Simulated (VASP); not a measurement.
Method: PBE GGA, VASP's PBE PAW potentials (set 64) (plane waves; VASP 6.6.1).

VASP input:

### INCAR
```
! general
SYSTEM =GaN, (111) planes slid
PREC   =Normal
ENCUT  =450
LREAL  =Auto
LASPH  =.True.
SYMPREC=1E-4

! electronic loop
EDIFF  =1E-6
NELM   =100
NELMIN =4
ALGO   =Normal
LMAXMIX=4

! smearing
ISMEAR =0
SIGMA  =0.05

! functional
GGA    =PE

! output
LWAVE  =.False.
LCHARG =.False.
LORBIT =11
LVHAR  =.True.
```

File KPOINTS:
```
Automatic mesh
0
Gamma
  6 6 1
0 0 0
```

**POSCAR**
```
GaN, (111) planes slid
1
    3.1961230000     0.0000000000     0.0000000000
   -1.5980610000     2.7679230000     0.0000000000
    0.3995150000     0.2306600000    15.6577390000
Ga N
6 6
Direct
  0.9999830000   0.9999920000   0.0001000000
  0.6388720000   0.3194360000   0.1667670000
  0.2777610000   0.6388810000   0.3334330000
  0.9166500000   0.9583250000   0.5001000000
  0.5555390000   0.2777690000   0.6667670000
  0.1944280000   0.5972140000   0.8334330000
  0.9791500000   0.9895750000   0.1251000000
  0.6180390000   0.3090190000   0.2917670000
  0.2569280000   0.6284640000   0.4584330000
  0.8958170000   0.9479080000   0.6251000000
  0.5347060000   0.2673530000   0.7917670000
  0.1735940000   0.5867970000   0.9584330000
```

POTCAR, in this order: Ga N (PBE.64 set). Program: vasp_std. Read from the step before: WAVECAR.

What will the output report for the number of irreducible k-points (NKPTS), largest plane-wave count, number of space-group operations, FFT grid (NGX, NGY, NGZ)?

| Quantity | Result |
|---|---|
| number of irreducible k-points (NKPTS) | 13 |
| largest plane-wave count | 3055 |
| number of space-group operations | 2 |
| FFT grid (NGX, NGY, NGZ) | 18 × 18 × 84 |

The cell is a supercell, built from GaN (zinc blende, a metastable form; wurtzite is the usual one).
